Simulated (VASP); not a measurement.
```xyz
2
Lattice="4.1833 0.0000 0.0000 0.0000 4.1833 0.0000 0.0000 0.0000 4.1833" Properties=species:S:1:pos:R:3 pbc="T T T"
Cs     0.0000     0.0000     0.0000
Br     2.0916     2.0916     2.0916
```

Calculation: optB86b-vdW, VASP's PBE PAW potentials (set 64) (plane waves; VASP). Settings: 520 eV cut-off, 6×6×6 Γ-centred mesh, Gaussian smearing of 0.050 eV, potentials Cs_sv Br.

**Question.** The job: CsBr (CsCl type), 2 atoms, optB86b-vdW, static run, 520 eV, 6×6×6 Γ-centred mesh. Roughly how much core time does it take on a busy server core?

**Answer.** About 30 core-seconds (one run on a shared machine, a rough figure). It had 20 irreducible k-points, 12 bands, up to 1984 plane waves and 13 electronic steps.

The compound is CsBr in the CsCl type structure. This cell is one point of a volume scan, at 0.94 of the reference volume.
